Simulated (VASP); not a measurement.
Calculation: PBE GGA, VASP's PBE PAW potentials (set 64) (plane waves; VASP).

VASP ran on this input.

**INCAR**
```
ALGO  =  Exact
EDIFF  =  1E-8
ENCUT  =  500
GGA  =  PE
ISMEAR  =  0
LASPH  =  .True.
LCHARG  =  .False.
LOPTICS  =  .True.
LREAL  =  .False.
LWAVE  =  .True.
NBANDS  =  320
NELM  =  1
PREC  =  Normal
SIGMA  =  0.01
SYSTEM  =  AlN
```

File KPOINTS:
```
Regular mesh
0
G
  4 4 2
0 0 0
```

**POSCAR**
```
AlN
1
    1.5550000000    -2.6933390000     0.0000000000
    1.5550000000     2.6933390000     0.0000000000
    0.0000000000     0.0000000000     4.9800000000
Al N
2 2
Direct
  0.6666670000   0.3333330000   0.5000000000
  0.3333330000   0.6666670000   0.0000000000
  0.6666670000   0.3333330000   0.8820000000
  0.3333330000   0.6666670000   0.3820000000
```

POTCAR, in this order: Al_GW N_GW_new (PBE.64 set). Program: vasp_std. Read from the step before: WAVECAR.

Output

**OUTCAR**
```
 ion  position               nearest neighbor table
   1  0.667  0.333  0.500-   4 1.89   4 1.89   4 1.89   3 1.90
   2  0.333  0.667  0.000-   3 1.89   3 1.89   3 1.89   4 1.90
   3  0.667  0.333  0.882-   2 1.89   2 1.89   2 1.89   1 1.90
   4  0.333  0.667  0.382-   1 1.89   1 1.89   1 1.89   2 1.90
  LATTYP: Found a hexagonal cell.
 ALAT       =     3.1099999950
 C/A-ratio  =     1.6012861762
 Subroutine PRICEL returns:
 Original cell was already a primitive cell.
 Subroutine GETGRP returns: Found 12 space group operations
The static configuration has the point symmetry C_3v.
 The point group associated with its full space group is C_6v.
The dynamic configuration has the point symmetry C_3v.
 Subroutine INISYM returns: Found 12 space group operations
 Subroutine IBZKPT returns following result:
 Found      8 irreducible k-points:

 Following reciprocal coordinates:
            Coordinates               Weight
  0.000000  0.000000  0.000000      1.000000
  0.250000  0.000000  0.000000      6.000000
  0.500000  0.000000  0.000000      3.000000
  0.250000  0.250000  0.000000      6.000000
  0.000000  0.000000  0.500000      1.000000
...
```

### OSZICAR
```
       N       E                     dE             d eps       ncg     rms          rms(c)
DIA:   1    -0.297880576933E+02   -0.29788E+02    0.00000E+00     0   0.000E+00
   1 F= -.29788058E+02 E0= -.29788058E+02  d E =0.000000E+00
 imaginary and real dielectric function
```

OUTCAR:
```


 plasma frequency squared (from intraband transitions) (eV^2)
  --------------------------------------------------------------------------------------
       0.000       0.000       0.000
       0.000       0.000       0.000
       0.000       0.000       0.000

 plasma frequency squared (from interband transitions, int dw w eps(2)(w)) (eV^2)
  --------------------------------------------------------------------------------------
     543.240       0.000       0.000       0.000      -0.000       0.000
       0.000      -0.000     543.240       0.000      -0.000      -0.000
      -0.000      -0.000      -0.000       0.000     532.113       0.000
```
(Selected blocks of OUTCAR.)

OUTCAR:
```
 val. band max:        5.8658842134   @ k =   0.0000   0.0000   0.0000

 cond. band min:      10.0725926437   @ k =   0.0000   0.0000   0.0000



 k-point     1 :       0.0000    0.0000    0.0000
  band No.  band energies     occupation
      1      -9.3446      2.00000
      2      -7.1909      2.00000
      3      -0.1498      2.00000
      4       4.9923      2.00000
      5       4.9923      2.00000
      6       5.6446      2.00000
      7       5.6447      2.00000
      8       5.8659      2.00000
      9      10.0726      0.00000
     10      12.5183      0.00000
     11      16.4849      0.00000
     12      16.9981      0.00000
     13      16.9981      0.00000
     14      18.9472      0.00000
     15      18.9829      0.00000
     16      18.9830      0.00000
     17      20.3400      0.00000
     18      20.3400      0.00000
     19      20.6243      0.00000
     20      23.1705      0.00000
     21      23.1706      0.00000
     22      25.2683      0.00000
     23      28.2840      0.00000
     24      28.6200      0.00000
     25      28.6200      0.00000
     26      29.9743      0.00000
     27      32.9035      0.00000
     28      32.9036      0.00000
     29      35.3264      0.00000
     30      37.1493      0.00000
     31      37.1493      0.00000
     32      37.3099      0.00000
     33      40.1454      0.00000
     34      40.1455      0.00000
     35      42.2818      0.00000
     36      42.2819      0.00000
     37      43.2632      0.00000
     38      44.0933      0.00000
     39      44.5340      0.00000
     40      44.5340      0.00000
     41      45.8880      0.00000
     42      48.2799      0.00000
     43      50.4705      0.00000
     44      50.4705      0.00000
     45      52.9666      0.00000
     46      52.9667      0.00000
     47      55.0535      0.00000
     48      58.0733      0.00000
     49      58.5836      0.00000
     50      59.7499      0.00000
     51      59.7500      0.00000
     52      60.8314      0.00000
...
```

This step diagonalises the Hamiltonian once, at the density of the orbitals read from the step before, to get many empty bands. It is not a self-consistent run of its own.

The compound is AlN in the wurtzite structure. The cell was not relaxed at this level. The k-mesh is coarse (spacing up to 0.63 per Å, 2π included), so the numbers may not be converged in it.
